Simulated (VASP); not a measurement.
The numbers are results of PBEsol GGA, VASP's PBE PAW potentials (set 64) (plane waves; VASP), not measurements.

VASP ran on this input.

POSCAR:
```
ZnSnO3
1.0
  2.6427879367   1.5258144317   4.6829138551
 -2.6427879367   1.5258144317   4.6829138551
  0.0000000000  -3.0516288635   4.6829138551
Zn Sn O
2 2 6
Cart
  0.0000000000  -0.0000000000   3.9912695296
 -0.0000000000  -0.0000000001  11.0156403123
 -0.0000000000  -0.0000000000   0.0263180527
  0.0000000000  -0.0000000001   7.0506888353
  1.8001269894  -0.1638058165   8.0200289409
 -0.7582035061   1.6408587183   8.0200289409
 -1.0419234832  -1.4770529020   8.0200289409
 -1.6008644535   0.0487615297   5.6785720134
  0.8426609473   1.3620086152   5.6785720134
  0.7582035061  -1.4107701451   5.6785720134
```

**INCAR**
```
ALGO = Normal
EDIFF = 1E-6
EDIFFG = -0.02
ENCUT = 520
GGA = PS
IBRION = 2
ISIF = 3
ISMEAR = 0
LASPH = .TRUE.
LCHARG = .FALSE.
LMAXMIX = 4
LREAL = .FALSE.
LWAVE = .FALSE.
NELM = 100
NSW = 60
PREC = Accurate
SIGMA = 0.05
SYSTEM = ZnSnO3
```

File KPOINTS:
```
Automatic mesh
0
Gamma
5 5 5
0 0 0
```

POTCAR, in this order: Zn Sn_d O (PBE.64 set). Program: vasp_std.

Unless said otherwise, spin-orbit coupling is left out, though it shifts the bands of the heavy elements here.

What does the run give for the energy per atom (σ→0), volume per atom, band gap (on the k-mesh)?

```yaml
energy per atom (σ→0): -5.880 eV/atom
band gap (on the k-mesh): 1.20 eV
volume_per_atom: 11.33 Å³/atom
```

OSZICAR:
```
...
DAV:   1    -0.587993272443E+02   -0.26783E-02   -0.26571E-01  2924   0.445E+00    0.427E-01
DAV:   2    -0.587973269781E+02    0.20003E-02   -0.18216E-02  2636   0.168E+00    0.159E-01
DAV:   3    -0.587969333614E+02    0.39362E-03   -0.96001E-04  2748   0.422E-01    0.738E-02
DAV:   4    -0.587968233996E+02    0.10996E-03   -0.27494E-04  3008   0.243E-01    0.174E-02
DAV:   5    -0.587968267654E+02   -0.33658E-05   -0.11560E-04  2248   0.823E-02    0.114E-02
DAV:   6    -0.587968244378E+02    0.23276E-05   -0.13323E-05  2772   0.715E-02    0.550E-03
DAV:   7    -0.587968240721E+02    0.36564E-06   -0.26851E-06  1404   0.153E-02
   4 F= -.58796824E+02 E0= -.58796824E+02  d E =-.174806E-03
```

The structure comes from a computed database's ZnSnO3 entry (R3c); how it stands against other phases isn't given here. This run relaxes it. Symmetry was kept, so distortions that lower it aren't found. The start is the result of an earlier pass.
